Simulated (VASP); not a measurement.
Here is the system:

```xyz
1
Lattice="-1.5933 1.6597 1.5933 1.5933 -1.6597 1.5933 1.5933 1.6597 -1.5933" Properties=species:S:1:pos:R:3 pbc="T T T"
Ta     0.0000     0.0000     0.0000
```

Calculation: PBE GGA, VASP's PBE PAW potentials (set 64) (plane waves; VASP). Run with 480 eV cut-off, 14×14×14 Γ-centred mesh, first-order Methfessel-Paxton smearing of 0.10 eV, potentials Ta_pv.

Problem. Give the stress tensor in GPa (positive for a compressed cell).

Solution. 
```
21.55   0.00   0.00
 0.00  15.21   0.00
 0.00   0.00  21.55
```
The pressure is its mean diagonal, 19.44 GPa.

The compound is Ta in the bcc structure. This cell was strained or had an atom moved on purpose.
